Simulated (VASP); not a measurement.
# AsH₃, self-consistent run: which settings are enough?

AsH₃, molecule in box, 4 atoms in the cell. LDA; PAW potentials As, H (LDA set). VASP 6.6.1. The cell is changed on purpose: last atom moved by 0.05 Å along z.

Wanted: energy within 2 meV/atom; forces within 0.01 eV/Å.

What the run is for: forces; Accuracy asked: standard.

POSCAR:
```
AsH3
1.0
   12.0000000000      0.0000000000      0.0000000000
    0.0000000000     11.0000000000      0.0000000000
    0.0000000000      0.0000000000     11.0000000000
As H
1 3
Direct
    0.4886875000      0.5496545500      0.4586863600
    0.5358291700      0.5626272700      0.5864500000
    0.4176708300      0.4411909100      0.4956954500
    0.5844958300      0.4678272700      0.4242772700
```

The series start from Plane-wave cutoff (eV): 320; Precision mode (PREC): Accurate; Electronic threshold (eV): 1e-6; Bands in all (NBANDS): 16; Projection operators (LREAL): Auto, ROPT -0.00025; Electronic algorithm: ALGO=Normal; Density mixing: defaults; Support grid and gradient cutoff: ADDGRID=False GGA_COMPAT=False. Each series keeps the choices made before it, and each single choice may use up half of a tolerance.

## Plane-wave cutoff (eV)

| Plane-wave cutoff (eV) | Energy less reference (meV/atom) | Forces, largest deviation (eV/Å) | SCF iterations | Time (s) |
|---|---|---|---|---|
| 250 | 20.9 | 0.121 | 24 | 18 |
| 290 | 12.7 | 0.070 | 24 | 24 |
| 320 | 8.6 | 0.046 | 24 | 24 |
| 380 | 3.9 | 0.022 | 24 | 31 |
| 450 | 1.2 | 0.007 | 24 | 48 |
| 560 (reference) | 0.0 | 0.000 | 24 | 70 |

Chosen: 560; the next looser run is off by more than half of the tolerance, so convergence isn't shown beyond this value.

## Precision mode (PREC)

| Precision mode (PREC) | Energy less reference (meV/atom) | Forces, largest deviation (eV/Å) | SCF iterations | Time (s) |
|---|---|---|---|---|
| SingleN | 0.0 | 0.008 | 24 | 18 |
| Normal | 0.0 | 0.009 | 24 | 25 |
| Single | 0.0 | 0.002 | 24 | 46 |
| Accurate (reference) | 0.0 | 0.000 | 24 | 70 |

Chosen: Single, the loosest value from which every tighter one stays within half of the tolerance.

## Electronic threshold (eV)

| Electronic threshold (eV) | Energy less reference (meV/atom) | Forces, largest deviation (eV/Å) | SCF iterations | Time (s) |
|---|---|---|---|---|
| 0.001 | 1.8 | 0.008 | 13 | 25 |
| 0.0001 | 0.0 | 0.000 | 19 | 36 |
| 1e-5 | 0.0 | 0.000 | 21 | 40 |
| 1e-6 | 0.0 | 0.000 | 24 | 46 |
| 1e-7 | 0.0 | 0.000 | 26 | 50 |
| 1e-8 (reference) | 0.0 | 0.000 | 30 | 59 |

Chosen: 0.0001.

## Bands in all (NBANDS)

| Bands in all (NBANDS) | Energy less reference (meV/atom) | Forces, largest deviation (eV/Å) | SCF iterations | Time (s) |
|---|---|---|---|---|
| 5 | 0.0 | 0.000 | 19 | 16 |
| 6 | 0.0 | 0.000 | 20 | 18 |
| 8 | 0.0 | 0.000 | 20 | 22 |
| 10 | 0.0 | 0.000 | 19 | 24 |
| 16 | 0.0 | 0.000 | 19 | 36 |
| 28 (reference) | 0.0 | 0.000 | 19 | 56 |

Chosen: 5.

## Projection operators (LREAL)

| Projection operators (LREAL) | Energy less reference (meV/atom) | Forces, largest deviation (eV/Å) | SCF iterations | Time (s) |
|---|---|---|---|---|
| Auto, ROPT -0.005 | -1.0 | 0.064 | 19 | 16 |
| Auto, ROPT -0.002 | -0.3 | 0.045 | 19 | 16 |
| Auto, ROPT -0.001 | -0.3 | 0.045 | 19 | 16 |
| Auto, ROPT -0.0005 | 0.0 | 0.005 | 19 | 15 |
| Auto, ROPT -0.00025 | 0.0 | 0.005 | 19 | 16 |
| Auto, ROPT -0.0001 | -0.1 | 0.001 | 19 | 17 |
| False (reference) | 0.0 | 0.000 | 19 | 15 |

Chosen: Auto, ROPT -0.0005.

## Electronic algorithm

| Electronic algorithm | Energy less reference (meV/atom) | Forces, largest deviation (eV/Å) | SCF iterations | Time (s) |
|---|---|---|---|---|
| ALGO=Normal | 0.0 | 0.000 | 19 | 15 |
| ALGO=Fast | 0.0 | 0.002 | 21 | 16 |
| ALGO=VeryFast | 0.0 | 0.002 | 21 | 14 |
| ALGO=All ISEARCH=1 | 0.0 | 0.002 | 15 | 11 |
| ALGO=All ISEARCH=0 | 0.0 | 0.002 | 15 | 11 |
| ALGO=Damped TIME=0.4 | 0.0 | 0.002 | 22 | 13 |
| ALGO=Damped TIME=0.1 | 0.0 | 0.008 | 35 | 18 |

Chosen: ALGO=Normal; no other choice that stays within half of the tolerance saves 30 % of the time.

All of these runs have EDIFF = 0.0001, as chosen above.

## Density mixing

| Density mixing | Energy less reference (meV/atom) | Forces, largest deviation (eV/Å) | SCF iterations | Time (s) |
|---|---|---|---|---|
| defaults | 0.0 | 0.000 | 19 | 15 |
| AMIN=0.01 | 0.0 | 0.000 | 19 | 16 |
| AMIX=0.2 AMIN=0.01 | 0.0 | 0.000 | 21 | 18 |
| BMIX=3.0 AMIN=0.01 | 1.0 | 0.001 | 25 | 20 |
| AMIX=0.1 BMIX=0.0001 | 0.0 | 0.003 | 16 | 14 |
| AMIX=0.2 | 0.0 | 0.000 | 19 | 16 |
| AMIX=0.1 | 0.0 | 0.003 | 16 | 14 |
| WC=0 | 1.8 | 0.006 | 13 | 11 |

Chosen: defaults.

All of these runs have EDIFF = 0.0001, as chosen above.

## Support grid and gradient cutoff

| Support grid and gradient cutoff | Energy less reference (meV/atom) | Forces, largest deviation (eV/Å) | SCF iterations | Time (s) |
|---|---|---|---|---|
| ADDGRID=False GGA_COMPAT=False | 0.0 | 0.000 | 19 | 15 |
| ADDGRID=True GGA_COMPAT=False | 0.0 | 0.002 | 19 | 21 |
| ADDGRID=False GGA_COMPAT=True | 0.0 | 0.000 | 19 | 16 |

Chosen: ADDGRID=False GGA_COMPAT=False.

## All choices together

| Input | Energy less reference (meV/atom) | Forces, largest deviation (eV/Å) | Time (s) |
|---|---|---|---|
| the program's defaults (naive) | 23.0 | 0.118 | 4.2 |
| chosen settings | 0.0 | 0.005 | 15 |
| reference settings throughout | 0.0 | 0.000 | 109 |

The chosen settings stay within the tolerance of the reference run, but the reference itself isn't shown to be converged in: Plane-wave cutoff (eV).

## The input

INCAR:
```
ADDGRID = False
ALGO = Normal
EDIFF = 1E-4
EFERMI = MIDGAP
ENCUT = 560
GGA = CA
GGA_COMPAT = False
ISIF = 0
ISMEAR = 0
LASPH = True
LCHARG = False
LREAL = Auto
LWAVE = False
NBANDS = 5
NELM = 120
NELMDL = -8
PREC = Single
ROPT = -0.0005 -0.0005
SIGMA = 0.03
```

KPOINTS:
```
k-points
0
Gamma
  1 1 1
```

Commands:
```
cat potpaw_LDA.64/As/POTCAR potpaw_LDA.64/H/POTCAR > POTCAR
mpirun -np 1 vasp_gam > vasp.out
```

The chosen input took VASP 6.6.1 15 s on 1 core (Intel Xeon Platinum 8259CL @ 2.50GHz (Skylake/Cascade Lake)), a shared host.

## An input that fails: damping step far too long

The electronic loop stops at its limit of 92 steps.

Changes against the starting input:
```
- ALGO = Normal
- NELM = 120
+ ALGO = Damped
+ NELM = 92
+ TIME = 2.0
```
